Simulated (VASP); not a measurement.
Here is the system:

```
CuI
1.0
    0.00000     2.93835     2.93835
    2.93835     0.00000     2.93835
    2.93835     2.93835     0.00000
Cu I
1 1
Direct
  0.00000   0.00000   0.00000
  0.25000   0.25000   0.25000
```

Calculation: revTPSS meta-GGA, VASP's PBE PAW potentials (set 64) (plane waves; VASP). Run with 520 eV cut-off, 8×8×8 Γ-centred mesh, Gaussian smearing of 0.050 eV, potentials Cu I.

### Question
The job: CuI (zinc blende), 2 atoms, revTPSS, static run, 520 eV, 8×8×8 Γ-centred mesh. Roughly how much core time does it take on a busy server core?

### Answer
About 70 core-seconds (one run on a shared machine, a rough figure). It had 29 irreducible k-points, 13 bands, up to 1384 plane waves and 19 electronic steps.

The compound is CuI in the zinc blende structure. This cell is one point of a volume scan, at 0.94 of the reference volume.
